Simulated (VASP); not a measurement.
```yaml
crystal:
  lattice:
    - [3.52582, 0.00000, 0.00000]
    - [-1.76291, 3.05345, 0.00000]
    - [0.00000, 0.00000, 8.92476]
  atoms:
    - { symbol: Ti, position: [0.33333, 0.66667, 0.03644] }
    - { symbol: Ti, position: [0.66667, 0.33333, 0.53644] }
    - { symbol: Te, position: [0.33333, 0.66667, 0.33856] }
    - { symbol: Te, position: [0.66667, 0.33333, 0.83856] }
```

These are PBEsol GGA, VASP's PBE PAW potentials (set 64) (plane waves; VASP 6.6.1) values and carry that method's errors. Run without spin polarisation (no magnetic state was tried), with 400 eV cut-off, 11×11×4 Γ-centred mesh, tetrahedra with Blöchl corrections, potentials Ti_sv Te.

The cores are frozen, which limits the accuracy of field gradients.

Q: Give the principal components of the electric field gradient (V/Å²) and the asymmetry η at each nucleus.

A: 
```csv
atom,Vxx,Vyy,Vzz,η
Ti1,20.3,20.3,-40.7,0.00
Ti2,20.3,20.3,-40.7,0.00
Te3,29.4,29.4,-58.9,0.00
Te4,29.4,29.4,-58.9,0.00
```

The structure was generated: TiTe was put into the wurtzite type (P6_3mc), which need not be its known phase. It was relaxed first, which changed the volume by -41 %.
